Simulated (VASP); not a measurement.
Given:

```
CELL_PARAMETERS angstrom
      0.00000     2.26717     2.26717
      2.26717     0.00000     2.26717
      2.26717     2.26717     0.00000
ATOMIC_POSITIONS crystal
  Hf 0.00000 0.00000 0.00000
  N  0.50000 0.50000 0.50000
```

Calculation: PBE GGA, VASP's PBE PAW potentials (set 64) (plane waves; VASP). Settings: 600 eV cut-off, 14×14×14 Γ-centred mesh, first-order Methfessel-Paxton smearing of 0.10 eV, potentials Hf_pv N.

Each row applies one change to this cell, which was relaxed at other settings and keeps the small stress of the first row; at a fixed cut-off the stress holds a Pulay part, so it need not integrate to ΔE exactly. Stress is in GPa, positive when the cell is compressed.

| change | ΔE (meV/atom) | σxx | σyy | σzz | largest shear component, with its sign (GPa) | largest force (eV/Å) |
|---|---|---|---|---|---|---|
| none | 0.0 | -0.07 | -0.07 | -0.07 | 0.00 | 0.000 |
| biaxial strain of +3.0 % in the xz plane | 39.7 | -17.10 | -6.78 | -17.10 | 0.00 | 0.000 |
| biaxial strain of +1.5 % in the yz plane | 10.4 | -3.64 | -9.42 | -9.42 | 0.00 | 0.000 |
| isotropic strain of +0.5 % | 2.0 | -3.99 | -3.99 | -3.99 | 0.00 | 0.000 |
| biaxial strain of +4.0 % in the xz plane | 68.4 | -21.49 | -8.54 | -21.49 | 0.00 | 0.000 |
| uniaxial strain of -1.5 % along z | 5.1 | 1.83 | 1.83 | 9.28 | 0.00 | 0.000 |
| biaxial strain of -3.0 % in the xz plane | 51.9 | 25.61 | 7.05 | 25.61 | 0.00 | 0.000 |
| atom 2 (N) moved by 0.025 Å along y | 1.8 | -0.05 | 0.15 | -0.05 | 0.00 | 0.292 |

Failed runs are left out, and for metals the shear rows, which the mesh's noise covers.

The compound is HfN in the rock salt structure. The electron count is odd and the run is not spin-polarised, which forces a metal.
